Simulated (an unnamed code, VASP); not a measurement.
# TiSe2 in two plane-wave programs, part 2 of 2

One calculation is typed for both programs; each brings its own data sets. How far apart do they land? The cell is taken from a series of runs on this material, whose earlier steps may have relaxed, scaled, displaced or heated it; both programs get it as it stands.

VASP 6.6.1 and the unnamed code.

So far: The structure; VASP: zone-centre phonons, PBE, pair 1.

### Step 3. The unnamed code: zone-centre phonons, PBE, pair 1

Level of this step: the unnamed code beside VASP: Kohn-Sham DFT, plane waves, PBE (unnamed code).

The unnamed code runs on its PAW soft_1 files.

The same cell, functional and mesh now go to the unnamed code, which takes its cutoff from its data sets.

Contents of input.yaml:

```yaml
crystal:
  lattice:
    - [3.4935676251, 0.0, 0.0]
    - [-1.7467838126, 3.0860286794, 0.0]
    - [0.0, 0.0, 30.46]
  atoms:
    - { symbol: Ti, position: [0.3342405344, 0.6684810688, 0.3282994091] }
    - { symbol: Se, position: [0.6662130662, 0.3324261323, 0.381162479] }
    - { symbol: Se, position: [0.6662130662, 0.3324261323, 0.2754363392] }
  periodic: [true, true, false]
kpoints:
  mp_grid: { grid: [9, 9, 1] }
hamiltonian:
  xc: pbe
  pseudopotentials: { kind: paw, paw: { folder: soft_1 } }
scf:
  occupations: { method: fixed }
output:
  eigenvalues: true
phonons:
  method: dfpt
```

The run is started by

```bash
$ dft run input.yaml --threads 4 --pin off --max-ram 16384MiB --backend cpu --events-out ev --progress --plain --runs-dir out
```

Numbers of over 12 decimals in the logs are rounded to 6 here.

Output:

```text
Warning: crystal.symmetry: narrowed to the stabiliser of the run's FFT grids — unitary ops 4 → 2. A phonons.method: dfpt run fills in the rows of the dynamical matrix that it does not solve by its symmetry operations, which is exact only for operations that map its FFT grids onto themselves: filled in by any other, the frequencies could depend on the order in which like atoms are typed, or, by more than the grids' own error, on where the crystal sits among the grids' points. Excluded: 2 operations. The run can therefore solve more perturbations, solve them on more k-points, or both, and cost more. [rest of the remark cut]
Engine: dft, aarch64-unknown-linux-gnu
Pseudopotentials: kind: paw
Pseudopotential: Ti, paw, valence charge 12, recommended cutoff 420 eV (normal), soft_1/Ti.paw
Pseudopotential: Se, paw, valence charge 16, recommended cutoff 420 eV (normal), soft_1/Se.paw
Functional definition: PBE
  parameter kappa = 0.804
  parameter beta = 0.066725
  exchange = pbe_x(kappa = kappa, mu = beta*pi^2/3)
  correlation = pbe_c(beta = beta)
Crystal: 3 atoms, lattice volume = 328.397 Å³
Basis set: ecut = 420 eV, 6359 PW (Γ), exchange–correlation on 48×48×432 points (8 copies of the dense FFT grid, shifted against one another)
Bands: 27, of which v1, the nominal top of the filled ones, is band 22 counted from 1 (21 counted from 0)
Symmetry: 4 space group operations
k-points: 25 of 81 (irreducible under 2 space group operations, time reversal used)
Non-local potential: Ti, projectors of the file, l = 0: 3, l = 1: 2, l = 2: 3, l = 3: 1
Non-local potential: Se, projectors of the file, l = 0: 2, l = 1: 2, l = 2: 3, l = 3: 1
PAW form: soft (Blöchl's): semilocal exchange-correlation on the pseudo side does not see the compensation charge
PAW one-centre angular grid: Ti, 590 points (default); XC on 64 Gauss nodes
PAW one-centre angular grid: Se, 590 points (default); XC on 64 Gauss nodes
Initial density: superposition of atomic densities (neutral atoms: chi_scale 0, normalization atom)
Initial wavefunctions: pseudopotential atomic-orbital guess
Functional: x = pbe(κ = 0.804, μ = 0.219515), c = pbe(β = 0.066725)
SCF iter   1: F=—  HF=-13441.303594 eV  |F-HF|=—  |Δ(HF+E_count)|=         —  Δρ=2.33e-2  dr2=2.16e0  ethr=3.10e-3  ⟨swp⟩=6.0  Hψ=2804  notcnv=0  defer=54
preconditioner: auto → Resta (q_TF=auto, 1.952 Å⁻¹)  ε∞=2.2  [insulator: Δε(μ)=0.790 eV  Ē_g=7.385 eV  n_scr=18 (ndim 8)  ℏωp=8.2 eV  f_vac=0.765  ε∞_Penn≈2.2  vacuum switching on, ρ_ref=4.0e-3 e/Å³]
SCF iter   2: F=—  HF=-13441.302788 eV  |F-HF|=—  |Δ(HF+E_count)|=   8.06e-4  Δρ=2.67e-2  dr2=5.01e0  ethr=3.10e-3  ⟨swp⟩=4.2  Hψ=1628  notcnv=0  defer=57  recentre
SCF iter   3: F=—  HF=-13440.979052 eV  |F-HF|=—  |Δ(HF+E_count)|=   3.24e-1  Δρ=1.46e-2  dr2=9.24e-1  ethr=3.10e-3  ⟨swp⟩=3.8  Hψ=1193  notcnv=0  defer=58
SCF iter   4: F=—  HF=-13440.842067 eV  |F-HF|=—  |Δ(HF+E_count)|=   1.37e-1  Δρ=3.05e-3  dr2=2.71e-2  ethr=2.10e-3  ⟨swp⟩=2.3  Hψ=1112  notcnv=0  defer=56
SCF iter   5: F=—  HF=-13440.846162 eV  |F-HF|=—  |Δ(HF+E_count)|=   4.10e-3  Δρ=1.86e-3  dr2=1.45e-2  ethr=6.17e-5  ⟨swp⟩=3.1  Hψ=1291  notcnv=0  defer=74
SCF iter   6: F=—  HF=-13440.844507 eV  |F-HF|=—  |Δ(HF+E_count)|=   1.66e-3  Δρ=4.85e-4  dr2=7.72e-4  ethr=3.30e-5  ⟨swp⟩=2.9  Hψ=886  notcnv=0  defer=73
SCF iter   7: F=—  HF=-13440.844434 eV  |F-HF|=—  |Δ(HF+E_count)|=   7.29e-5  Δρ=8.83e-5  dr2=3.07e-5  ethr=1.75e-6  ⟨swp⟩=2.8  Hψ=1032  notcnv=0  defer=74
SCF iter   8: F=—  HF=-13440.844437 eV  |F-HF|=—  |Δ(HF+E_count)|=   3.31e-6  Δρ=2.84e-5  dr2=2.47e-6  ethr=6.98e-8  ⟨swp⟩=3.2  Hψ=1208  notcnv=0  defer=72
SCF iter   9: F=—  HF=-13440.844489 eV  |F-HF|=—  |Δ(HF+E_count)|=   5.13e-5  Δρ=1.33e-5  dr2=7.70e-7  ethr=5.62e-9  ⟨swp⟩=2.7  Hψ=1065  notcnv=0  defer=66
SCF iter  10: F=—  HF=-13440.844488 eV  |F-HF|=—  |Δ(HF+E_count)|=   7.74e-8  Δρ=2.01e-6  dr2=1.75e-8  ethr=1.75e-9  ⟨swp⟩=2.7  Hψ=859  notcnv=0  defer=66
SCF iter  11: F=—  HF=-13440.844488 eV  |F-HF|=—  |Δ(HF+E_count)|=  2.16e-10  Δρ=1.71e-7  dr2=1.59e-10  ethr=3.98e-11  ⟨swp⟩=3.0  Hψ=1171  notcnv=0  defer=65
SCF iter  12: F=-13440.844488 eV  HF=-13440.844488 eV  |F-HF|=7.09e-11  |Δ(HF+E_count)|=  3.98e-10  Δρ=3.95e-8  dr2=6.78e-12  ethr=1.00e-12  ⟨swp⟩=21.0  Hψ=5613  notcnv=0
SCF 1 converged in 12 iterations: F = -13440.844488 eV  dr2 = 6.78e-12
  greatest PAW one-centre occupation: 1.000 electrons in one spin orbital (limit 2), on the Se atom at site 2 (counted from 0), in its partial waves of l = 2
DFPT response loops at Γ: preconditioner auto → none (the input reference at scf.mixing.eps_inf says where Resta's filter doesn't serve); β = 0.50; Broyden in place of MSR1
SCF converged after 12 iterations
Free energy (F): -13440.844488 eV
Harris-Foulkes:  -13440.844488 eV  (|F-HF|=7.09e-11)
Internal energy: -13440.844488 eV  (E = F + TS)
E sigma→0 (E₀):  -13440.844488 eV
Fermi energy:    -6.193348 eV
--- Per-component energies (eV) ---
  E_band       = -1582.608104
  E_kinetic    = 499.997661
  E_local      = -102775.399545  (includes V_loc(G=0)·N_el)
  E_nonlocal   = -648.887650
  E_hartree    = 51108.049269
  E_xc         = -286.304817
  E_vxc        = -326.055786  (∫ρ·V_xc dr)
  E_paw        = -5301.318562  (= ΣΔE_a)
  E_vpaw       = -548.360652  (= ΣTr[D̂ρ^β])
  E_aug_tail   = -0.000847  (compensation charges beyond the density's cutoff)
  E_ewald      = 43963.020002
  E_smearing   = -0.000000  (= −TS)
  E_closure    = -0.000000  (closes the sum)
  Σ components = -13440.844488   (vs F -13440.844488, Δ=0.00e0)
--- Band table (eV; the first three rows and the last of 25) ---
  k-point 0: bands = [... 18 lower, -7.0619, -6.6729, -6.3135, -6.2135, -4.6927, -3.1871, -3.1295, -3.0264, ... 1 higher]
  k-point 1: bands = [... 18 lower, -7.0082, -6.9929, -6.4060, -6.2819, -4.8229, -3.4345, -3.3471, -3.0863, ... 1 higher]
  k-point 2: bands = [... 18 lower, -7.7873, -6.8166, -6.8125, -6.4254, -5.2146, -3.5835, -3.4617, -3.4261, ... 1 higher]
  k-point 24: bands = [... 18 lower, -8.8424, -7.8349, -7.6572, -6.4213, -5.4006, -3.7558, -3.6752, -3.2372, ... 1 higher]
--- Phonons (Γ-DFPT): 9 representative perturbations + reference, on 25 of 81 k-points (Σ response iterations 42) ---
  ASR residual: 4.598e-5 → 0.000e0 eV/Å²; symmetrization residual: 9.808e-6 eV/Å²
  The last average, over the group as it would stand without the narrowing to the FFT grids, took up to 6.212e-6 eV/Å² of the zone centre's force constants
  ASR residual per site (eV/Å²): 4.60e-5 2.68e-5 2.46e-5
  Γ frequencies (cm⁻¹): 0.00 0.00 0.00 54.32 59.75 210.26 222.26 227.71 287.14
  non-analytic LO–TO correction: not included (Born effective charges unavailable; polar crystals: no LO–TO splitting at Γ)
```

Wall time 72 s (4 threads of Arm Neoverse V1, shared host); peak memory 1.2 GiB.

### Step 4. Comparison

Known differences besides the potentials themselves: fixed occupations in the unnamed code, narrow Gaussian smearing in VASP; the unnamed code cuts the interaction across the vacuum, VASP repeats the sheet without a dipole correction; the data sets hold 44 valence electrons in the unnamed code (on its PAW soft_1 files) and 24 in VASP; the cutoff is 420 eV in the unnamed code and 500 eV in VASP. Total energies have different zeros and are not compared.

The two programs side by side:

```tsv
quantity	unnamed code	VASP	difference
optical mode 1 (cm⁻¹)	54.3	54.9	-1.06 %
optical mode 2 (cm⁻¹)	59.8	60.2	-0.78 %
optical mode 3 (cm⁻¹)	210.3	210.7	-0.21 %
optical mode 4 (cm⁻¹)	222.3	223.1	-0.38 %
optical mode 5 (cm⁻¹)	227.7	228.6	-0.37 %
optical mode 6 (cm⁻¹)	287.1	288.3	-0.42 %
```

Modes are paired by rising frequency, not by their patterns, so a pair may set unlike modes beside each other; they are those without the splitting of longitudinal modes. Where the cell holds vacuum, a pressure given here is an average over it and none of the material.

### Step 5. VASP: zone-centre phonons, PBE, pair 2

Second derivatives magnify differences that forces hide, and they need a tight electronic threshold.

Contents of INCAR:

```
SYSTEM = TiSe2
PREC = Accurate
ENCUT = 500
EDIFF = 1E-08
NELM = 120
ISMEAR = 0
SIGMA = 0.01
LREAL = .FALSE.
ALGO = Normal
GGA = PE
NBANDS = 18
LASPH = .TRUE.
LORBIT = 11
LWAVE = .FALSE.
LCHARG = .FALSE.
ISIF = 2
IBRION = 8
GGA_COMPAT = .FALSE.
EFERMI = MIDGAP
NELMDL = -8
KPAR = 2
```

Contents of POSCAR:

```
TiSe2
1.0
    3.5983746539      0.0000000000      0.0000000000
   -1.7991873269      3.0255183131      0.0000000000
    0.0000000000      0.0000000000     30.4600000000
Ti Se
1 2
Direct
    0.3318636073      0.6637272146      0.3282994091
    0.6674015296      0.3348030593      0.3810276658
    0.6674015296      0.3348030593      0.2755711524
```

Contents of KPOINTS:

```
Automatic mesh
0
Gamma
9 9 1
0 0 0
```

PAW data sets: Ti_sv and Se (PBE family, release 64).

The run is started by

```bash
$ mpirun -np 2 vasp_std
```

Output:

```text
[... set-up lines as in an earlier step ...]
 entering main loop
       N       E                     dE             d eps       ncg     rms          rms(c)
DAV:   1     0.166227782244E+03    0.16623E+03   -0.10219E+04  1108   0.954E+02
DAV:   2     0.394373914536E+01   -0.16228E+03   -0.15858E+03  1230   0.232E+02
DAV:   3    -0.198671449928E+02   -0.23811E+02   -0.23518E+02  1574   0.819E+01
DAV:   4    -0.209713649834E+02   -0.11042E+01   -0.11012E+01  1216   0.169E+01
[...]
DAV:  29    -0.178223388392E+02   -0.59071E-07    0.70705E-10   752   0.158E-04    0.410E-05
DAV:  30    -0.178223389111E+02   -0.71916E-07    0.68412E-10   680   0.120E-04    0.168E-05
DAV:  31    -0.178223389165E+02   -0.54156E-08    0.12537E-09   560   0.510E-05
   1 F= -.17822339E+02 E0= -.17822339E+02  d E =0.000000E+00
 Linear response reoptimize wavefunctions to high precision
DAV:   1    -0.178223389219E+02   -0.54315E-08    0.12538E-09   628   0.241E-05
DAV:   2    -0.178223389219E+02    0.27285E-10    0.12864E-09   546   0.670E-06
[...]
RMM:  15    -0.761731279780E-01    0.12111E-07    0.18371E-07  2420   0.662E-05    0.599E-06
RMM:  16    -0.761731442251E-01   -0.16247E-07   -0.69230E-09  2236   0.391E-05    0.502E-06
RMM:  17    -0.761731432377E-01    0.98743E-09    0.51255E-08  2297   0.227E-05    0.173E-06
 first order change of Fermi-energy  -0.21255E+00
 force on displaced ion       2 direction 2 :  -0.000  -2.029  -0.241
 Linear response progress:
  Degree of freedom:   6/  6
       N       E                     dE             d eps       ncg     rms          rms(c)
RMM:   1    -0.126499995620E+00   -0.12650E+00    0.12961E-02  2171   0.151E+00
RMM:   2    -0.121411806275E+00    0.50882E-02   -0.45739E-03  1809   0.347E-01    0.120E-01
RMM:   3    -0.121572240509E+00   -0.16043E-03   -0.90608E-04  1751   0.215E-01    0.122E-01
RMM:   4    -0.121462464396E+00    0.10978E-03   -0.40625E-04  1783   0.156E-01    0.524E-02
[...]
RMM:  18    -0.121580205238E+00   -0.28567E-07   -0.89915E-09  2333   0.455E-05    0.183E-05
RMM:  19    -0.121580226284E+00   -0.21046E-07    0.26048E-08  2104   0.364E-05    0.518E-06
RMM:  20    -0.121580233643E+00   -0.73593E-08    0.16390E-08  2091   0.234E-05    0.374E-06
 first order change of Fermi-energy  -0.20440E+00
 force on displaced ion       2 direction 3 :  -0.000  -0.199  -9.135
 Linear response finished
```

Hardware: 2 MPI ranks of Intel Xeon 6975P-C (Granite Rapids), shared host.

From OUTCAR (step 5):

```text
  Total       -1.3748541     -0.4558736      0.0566807     -0.0000000      0.0000000      0.0000000
  in kB       -6.6424932     -2.2025155      0.2738479     -0.0000000      0.0000000      0.0000000
  external PRESSURE =      -2.8570536 kB  Pullay stress =       0.0000000 kB

 POSITION                                       TOTAL-FORCE (eV/Angst)
 -----------------------------------------------------------------------------------
      0.00000      2.00812     10.00000        -0.000000     -0.002672      0.000000
      1.79919      1.01295     11.60610         0.000000      0.001336      0.021427
      1.79919      1.01295      8.39390         0.000000      0.001336     -0.021427
 -----------------------------------------------------------------------------------
    total drift:                                0.000000     -0.000327     -0.000004

[... 1 part as in an earlier step ...]

[... 1 further part left out ...]
```

### Step 6. The unnamed code: zone-centre phonons, PBE, pair 2

The same cell, functional and mesh now go to the unnamed code, which takes its cutoff from its data sets.

The cell is taken from a series of runs on this material, whose earlier steps may have relaxed, scaled, displaced or heated it; both programs get it as it stands.

input.yaml, the sections that differ from step 3:

```yaml
crystal:
  lattice:
    - [3.5983746539, 0.0, 0.0]
    - [-1.7991873269, 3.0255183131, 0.0]
    - [0.0, 0.0, 30.46]
  atoms:
    - { symbol: Ti, position: [0.3318636073, 0.6637272146, 0.3282994091] }
    - { symbol: Se, position: [0.6674015297, 0.3348030593, 0.3810276658] }
    - { symbol: Se, position: [0.6674015297, 0.3348030593, 0.2755711524] }
  periodic: [true, true, false]
# kpoints, hamiltonian, scf, output, phonons: as in step 3
```

The run is started by

```bash
$ dft run input.yaml --threads 4 --pin off --max-ram 16384MiB --backend cpu --events-out ev --progress --plain --runs-dir out
```

Output:

```text
[...]
Crystal: 3 atoms, lattice volume = 331.616 Å³
Basis set: ecut = 420 eV, 6409 PW (Γ), exchange–correlation on 60×60×432 points (8 copies of the dense FFT grid, shifted against one another)
Bands: 27, of which v1, the nominal top of the filled ones, is band 22 counted from 1 (21 counted from 0)
Symmetry: 4 space group operations
[...]
k-point 2: bands = [... 18 lower, -7.7129, -7.0568, -7.0414, -6.3626, -5.1651, -3.6391, -3.5450, -3.4940, ... 1 higher]
  k-point 24: bands = [... 18 lower, -8.7864, -7.7942, -7.7317, -6.4801, -5.3621, -3.9327, -3.6922, -3.2007, ... 1 higher]
[...]
ASR residual: 8.659e-5 → 0.000e0 eV/Å²; symmetrization residual: 5.009e-6 eV/Å²
[...]
ASR residual per site (eV/Å²): 8.66e-5 5.82e-5 6.03e-5
  Γ frequencies (cm⁻¹): 0.00 0.00 0.00 48.70 57.69 208.85 222.60 227.08 282.78
[...]
[key lines of the parts left out:]
SCF converged after 12 iterations
Free energy (F): -13440.833066 eV
Fermi energy:    -6.194614 eV
```

Elapsed: 77 s, on 4 threads of Arm Neoverse V1, shared host; peak memory 1.4 GiB.

### Step 7. Differences

What differs besides the data sets and the points named for the pairs above, as far as they apply: the data sets hold 44 valence electrons in the unnamed code (on its PAW soft_1 files) and 24 in VASP. Total energies have different zeros and are not compared.

Both answers:

```tsv
quantity	unnamed code	VASP	difference
optical mode 1 (cm⁻¹)	48.7	49.2	-0.5
optical mode 2 (cm⁻¹)	57.7	58.2	-0.81 %
optical mode 3 (cm⁻¹)	208.8	209.3	-0.20 %
optical mode 4 (cm⁻¹)	222.6	223.7	-0.48 %
optical mode 5 (cm⁻¹)	227.1	228.2	-0.48 %
optical mode 6 (cm⁻¹)	282.8	283.4	-0.23 %
```

Modes are paired by rising frequency, not by their patterns, so a pair may set unlike modes beside each other; they are those without the splitting of longitudinal modes. Where the cell holds vacuum, a pressure given here is an average over it and none of the material.

### Step 8. Results

```
r.m.s. difference of the optical zone-centre modes, each program's sorted by frequency (zone-centre phonons, PBE, pair 1) : 0.78 cm⁻¹
difference in optical mode 1 (zone-centre phonons, PBE, pair 1)                                                           : -1.1 %
r.m.s. difference of the optical zone-centre modes, each program's sorted by frequency (zone-centre phonons, PBE, pair 2) : 0.75 cm⁻¹
difference in optical mode 2 (zone-centre phonons, PBE, pair 2)                                                           : -0.8 %
```

The r.m.s. difference of the optical zone-centre modes, each program's sorted by frequency is 0.78 cm⁻¹ (zone-centre phonons, PBE, pair 1). The data sets hold unlike numbers of valence electrons (44 in the unnamed code and 24 in VASP), so part of the differences may come from the potentials. Among the rows given in per cent, the largest difference of the zone-centre phonons, PBE, pair 1 pair is in optical mode 1, -1.1 %. Among the rows given in per cent, the largest difference of the zone-centre phonons, PBE, pair 2 pair is in optical mode 2, -0.8 %. How closely two codes agree says nothing of how well the functional describes the real material.

[Lines on the potential files, build, host, timing and source positions are cut from VASP's logs without a mark.]

[Logs are printed without paths, hosts, clocks, repeated set-up lines and the standing remarks that a program may print on its own settings, such as how far it seeks lower states.]

[Hosts, paths, dates, database ids (printed as entryN), source tags and the programs' standing remarks are cut or masked in the printed files.]

[VASP runs that did not converge can be left out without a line of their own.]
